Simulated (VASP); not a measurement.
Method: LDA (Ceperley-Alder, Perdew-Zunger), VASP's LDA PAW potentials (set 64) (plane waves; VASP 6.6.1).

VASP ran on this input.

INCAR:
```
# general
SYSTEM   =  InSb
PREC     =  Accurate
ENCUT    =  400   # plane-wave cut-off (eV)
LREAL    =  F   # projection in real space or not
LASPH    =  T   # aspherical one-centre terms

# electronic loop
EDIFF    =  1E-7
NELM     =  100   # most electronic steps
ALGO     =  Normal   # blocked Davidson
LMAXMIX  =  4   # l cut-off of mixed one-centre charges

# smearing
ISMEAR   =  0
SIGMA    =  0.05   # width (eV)

# ions
ISIF     =  2

# output
LWAVE    =  T
LCHARG   =  F
LORBIT   =  11
```

### KPOINTS_OPT
```
k-points along high-symmetry lines
16
Line-mode
Reciprocal
  0.000000   0.000000   0.000000 ! GAMMA
 -0.500000  -0.500000   0.000000 ! X

 -0.500000  -0.500000   0.000000 ! X
 -0.375000  -0.375000   0.250000 ! U

 -0.375000   0.000000   0.375000 ! K
  0.000000   0.000000   0.000000 ! GAMMA

  0.000000   0.000000   0.000000 ! GAMMA
  0.000000   0.000000   0.500000 ! L

  0.000000   0.000000   0.500000 ! L
 -0.500000  -0.250000   0.250000 ! W

 -0.500000  -0.250000   0.250000 ! W
 -0.500000  -0.500000   0.000000 ! X
```

KPOINTS:
```
Automatic mesh
0
Gamma
11 11 11
0 0 0
```

### POSCAR
```
InSb
1
    0.0000000000     3.2258089345     3.2258089345
    3.2258089345     0.0000000000     3.2258089345
    3.2258089345     3.2258089345     0.0000000000
In Sb
1 1
Direct
  1.0000000000   1.0000000000   1.0000000000
  0.2500000000   0.2500000000   0.2500000000
```

POTCAR, in this order: In_d Sb (LDA.64 set). Program: vasp_std.

What VASP printed:

**OSZICAR**
```
       N       E                     dE             d eps       ncg     rms          rms(c)
DAV:   1     0.103401678843E+03    0.10340E+03   -0.69528E+03  1456   0.113E+03
DAV:   2    -0.147851564025E+01   -0.10488E+03   -0.10221E+03  1521   0.281E+02
DAV:   3    -0.819469298939E+01   -0.67162E+01   -0.66839E+01  1921   0.821E+01
DAV:   4    -0.836851416171E+01   -0.17382E+00   -0.17377E+00  1729   0.160E+01
DAV:   5    -0.837668139503E+01   -0.81672E-02   -0.81671E-02  2112   0.278E+00    0.442E+00
DAV:   6    -0.824945629009E+01    0.12723E+00   -0.18155E-01  1938   0.754E+00    0.250E+00
DAV:   7    -0.821792935511E+01    0.31527E-01   -0.79456E-02  1836   0.299E+00    0.566E-01
DAV:   8    -0.821620058913E+01    0.17288E-02   -0.74245E-03  2074   0.121E+00    0.335E-01
DAV:   9    -0.821626589641E+01   -0.65307E-04   -0.53625E-04  1661   0.253E-01    0.589E-02
DAV:  10    -0.821626561042E+01    0.28599E-06   -0.23991E-05  1783   0.561E-02    0.326E-02
DAV:  11    -0.821626997181E+01   -0.43614E-05   -0.87224E-06  1621   0.372E-02    0.123E-02
DAV:  12    -0.821626991076E+01    0.61056E-07   -0.46820E-07  1843   0.882E-03
   1 F= -.82162699E+01 E0= -.82162408E+01  d E =-.581363E-04
       N       E                     dE             ncg
       N       E                     dE             ncg
```

### OUTCAR
```
------------------------ aborting loop because EDIFF is reached ----------------------------------------
  FORCE on cell =-STRESS in cart. coord.  units (eV):
  Direction    XX          YY          ZZ          XY          YZ          ZX
  --------------------------------------------------------------------------------------
  Total        0.0120174      0.0120174      0.0120174     -0.0000000      0.0000000      0.0000000
  in kB        0.2867982      0.2867982      0.2867982     -0.0000000      0.0000000      0.0000000
  external PRESSURE =       0.2867982 kB  Pullay stress =       0.0000000 kB
  volume of cell :       67.13
      direct lattice vectors                 reciprocal lattice vectors
     0.000000000  3.225808934  3.225808934    -0.154999881  0.154999881  0.154999881
     3.225808934  0.000000000  3.225808934     0.154999881 -0.154999881  0.154999881
     3.225808934  3.225808934  0.000000000     0.154999881  0.154999881 -0.154999881
  FREE ENERGIE OF THE ION-ELECTRON SYSTEM (eV)
  ---------------------------------------------------
  free  energy   TOTEN  =        -8.2162699108 eV

  energy  without entropy=       -8.2162117745  energy(sigma->0) =       -8.21624084

 total charge

# of ion       s       p       d       tot
------------------------------------------
    1        0.887   0.736   9.863  11.486
    2        1.145   1.344   0.022   2.511
--------------------------------------------------
tot          2.032   2.080   9.885  13.997
```
(Selected blocks of OUTCAR.)

The compound is InSb in the zinc blende structure. It was relaxed first.
